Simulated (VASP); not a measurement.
A 71-atom supercell of AlN (wurtzite) holds Al vacancy in charge state -1. It is relaxed twice: once without spin polarisation (both spins filled alike, so no moment), and once spin-polarised with the total moment held at 2 μB. An open-shell state with opposed spins and zero total moment was not tried. These are PBE GGA, VASP's PBE PAW potentials (set 64) (plane waves; VASP) values and carry that method's errors. Numerical set-up: PREC = Normal, LREAL = Auto, ISYM = 0, NELECT = 286.0, EDIFF = 1E-5, 400 eV cut-off, 1×1×1 Γ-centred mesh, Gaussian smearing of 0.050 eV, potentials Al N.

The cell is charged, with a uniform compensating background. The supercell is sampled at Γ alone, which is coarse: total energies, pressure and levels can be off, energies of defects by several tenths of an eV.

Q: Which of these two states lies lower, and by how much?

A: The state with 2 μB lies lower than the non-spin-polarised one, by 0.50 eV.

The cell is a supercell with a defect, built from AlN (wurtzite).
